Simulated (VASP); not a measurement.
Consider the following.

```yaml
crystal:
  lattice:
    - [5.13834, 0.00000, 0.00000]
    - [-2.56917, 4.44993, 0.00000]
    - [0.00000, 0.00000, 5.19454]
  atoms:
    - { symbol: K, position: [0.33333, 0.66667, 0.77824] }
    - { symbol: K, position: [0.66667, 0.33333, 0.22176] }
    - { symbol: Pt, position: [0.00000, 0.00000, 0.50000] }
    - { symbol: C, position: [0.00000, 0.00000, 0.87789] }
    - { symbol: C, position: [0.00000, 0.00000, 0.12211] }
```

Method: LDA (Ceperley-Alder, Perdew-Zunger), VASP's LDA PAW potentials (set 64) (plane waves; VASP 6.6.1). Numerical set-up: 400 eV cut-off, 6×6×5 Γ-centred mesh, Fermi-Dirac smearing of 0.010 eV, potentials K_sv Pt C.

At this cut-off the stress carries a Pulay error, which pulls relaxed volumes low.

Question: Give the stress tensor in GPa (positive for a compressed cell).

Answer: 
```
-2.28   0.00   0.00
 0.00  -2.28   0.00
 0.00   0.00  -3.31
```
The pressure is its mean diagonal, -2.62 GPa.

The structure comes from a computed database's K2PtC2 entry (P-3m1); how it stands against other phases isn't given here. The cell was not relaxed at this level.
